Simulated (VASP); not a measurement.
A VASP calculation is set up with these files.

File KPOINTS:
```
Regular mesh
0
G
  13 13 13
0 0 0
```

**INCAR**
```
! general
SYSTEM  = ZnS
PREC    = Accurate
ENCUT   = 500   ! plane-wave cut-off (eV)
LREAL   = F   ! projection in real space or not
LASPH   = T   ! aspherical one-centre terms

! electronic loop
EDIFF   = 1E-6
NELM    = 100   ! most electronic steps
ALGO    = Normal   ! blocked Davidson
LMAXMIX = 4   ! l cut-off of mixed one-centre charges

! smearing
ISMEAR  = 1   ! Methfessel-Paxton
SIGMA   = 0.1

! functional
GGA     = PS

! ions
IBRION  = 2
NSW     = 40
ISIF    = 3
EDIFFG  = -0.02
PSTRESS = 300   ! kbar

! output
LWAVE   = F
LCHARG  = F
```

File POSCAR:
```
ZnS
1
   -0.0000000000     2.3539126901     2.3539126901
    2.3539126901     0.0000000000     2.3539126901
    2.3539126901     2.3539126901    -0.0000000000
Zn S
1 1
Direct
  0.0000000000   0.0000000000   0.0000000000
  0.5000000000   0.5000000000   0.5000000000
```

POTCAR, in this order: Zn S (PBE.64 set). Program: vasp_std.

**Question.** Translate this PBEsol calculation to the unnamed code.

**Answer.** One equivalent input (not run):
Unnamed-code input:
```yaml
crystal:
  lattice:
    - [0.0000000, 2.3539127, 2.3539127]
    - [2.3539127, 0.0000000, 2.3539127]
    - [2.3539127, 2.3539127, 0.0000000]
  atoms:
    - { symbol: Zn, position: [0.0000000, 0.0000000, 0.0000000] }
    - { symbol: S, position: [0.5000000, 0.5000000, 0.5000000] }
kpoints:
  mp_grid: { grid: [13, 13, 13] }
hamiltonian:
  xc: pbesol
  pseudopotentials: { kind: paw }
scf:
  occupations: { method: methfessel_paxton, width: 0.1 }
  max_iter: 100
relax:
  max_steps: 40
  f_tol: 0.02
  cell: { p_target: 30 }
output: { forces: true, stress: true, eigenvalues: true }
```
The two are equivalent in intent, not identical: each code has its own PAW files, so the cut-off isn't converted (ENCUT is set for VASP's; basis.ecutwfc is left out, and the unnamed code then takes the one that its files recommend); the unnamed code stops its SCF on the density residual and VASP on the energy change (EDIFF).

The structure was generated: ZnS was put into the rock salt type (Fm-3m), which need not be its known phase. It was relaxed first under an external pressure of 30 GPa.
